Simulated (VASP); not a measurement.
Data:

```xyz
4
Lattice="1.2712 -2.2018 0.0000 1.2712 2.2018 0.0000 0.0000 0.0000 4.2050" Properties=species:S:1:pos:R:3 pbc="T T T"
B      1.2712    -0.7339     2.1036
B      1.2712     0.7339     0.0010
N      1.2712    -0.7339     3.6783
N      1.2712     0.7339     1.5758
```

Method: PBEsol GGA, VASP's PBE PAW potentials (set 64) (plane waves; VASP). Numerical set-up: 600 eV cut-off, 18×18×8 Γ-centred mesh, Gaussian smearing of 0.050 eV, potentials B N.

Each row applies one change to this cell, which was relaxed at other settings and keeps the small stress of the first row; at a fixed cut-off the stress holds a Pulay part, so it need not integrate to ΔE exactly. Stress is in GPa, positive when the cell is compressed; gaps are those on the k-mesh, and 0.00 means metallic.

```json
[
 {"change": "none", "ΔE (meV/atom)": "0.0", "σxx": "-0.31", "σyy": "-0.31", "σzz": "-0.23", "largest shear component, with its sign (GPa)": "0.00", "gap (eV)": "4.95"},
 {"change": "shear strain γ_xy = +0.5 % with the ions relaxed", "ΔE (meV/atom)": "0.2", "σxx": "-0.32", "σyy": "-0.30", "σzz": "-0.22", "largest shear component, with its sign (GPa)": "-2.04", "gap (eV)": "4.93"},
 {"change": "shear strain γ_xy = -0.5 % with the ions relaxed", "ΔE (meV/atom)": "0.2", "σxx": "-0.32", "σyy": "-0.30", "σzz": "-0.22", "largest shear component, with its sign (GPa)": "2.04", "gap (eV)": "4.93"},
 {"change": "shear strain γ_xy = +1.0 % with the ions relaxed", "ΔE (meV/atom)": "0.7", "σxx": "-0.29", "σyy": "-0.25", "σzz": "-0.23", "largest shear component, with its sign (GPa)": "-4.05", "gap (eV)": "4.91"},
 {"change": "shear strain γ_xy = -1.0 % with the ions relaxed", "ΔE (meV/atom)": "0.7", "σxx": "-0.29", "σyy": "-0.25", "σzz": "-0.23", "largest shear component, with its sign (GPa)": "4.05", "gap (eV)": "4.91"},
 {"change": "shear strain γ_xy = +1.5 % with the ions relaxed", "ΔE (meV/atom)": "1.7", "σxx": "-0.29", "σyy": "-0.18", "σzz": "-0.23", "largest shear component, with its sign (GPa)": "-6.08", "gap (eV)": "4.89"},
 {"change": "shear strain γ_xy = -2.0 % with the ions relaxed", "ΔE (meV/atom)": "?", "σxx": "?", "σyy": "?", "σzz": "?", "largest shear component, with its sign (GPa)": "?", "gap (eV)": "?"},
 {"change": "shear strain γ_xy = +3.0 % with the ions relaxed", "ΔE (meV/atom)": "6.7", "σxx": "-0.19", "σyy": "0.24", "σzz": "-0.27", "largest shear component, with its sign (GPa)": "-12.15", "gap (eV)": "4.82"},
 {"change": "shear strain γ_xy = -3.0 % with the ions relaxed", "ΔE (meV/atom)": "6.7", "σxx": "-0.19", "σyy": "0.24", "σzz": "-0.27", "largest shear component, with its sign (GPa)": "12.15", "gap (eV)": "4.82"}
]
```

Q: What belongs in the gaps?

A: 
- shear strain γ_xy = -2.0 % with the ions relaxed, ΔE (meV/atom): 3.0
- shear strain γ_xy = -2.0 % with the ions relaxed, σxx: -0.26
- shear strain γ_xy = -2.0 % with the ions relaxed, σyy: -0.07
- shear strain γ_xy = -2.0 % with the ions relaxed, σzz: -0.24
- shear strain γ_xy = -2.0 % with the ions relaxed, largest shear component, with its sign (GPa): 8.10
- shear strain γ_xy = -2.0 % with the ions relaxed, gap (eV): 4.86

Failed runs are left out, and for metals the shear rows, which the mesh's noise covers.

The compound is BN in the wurtzite structure, a metastable high-pressure form.
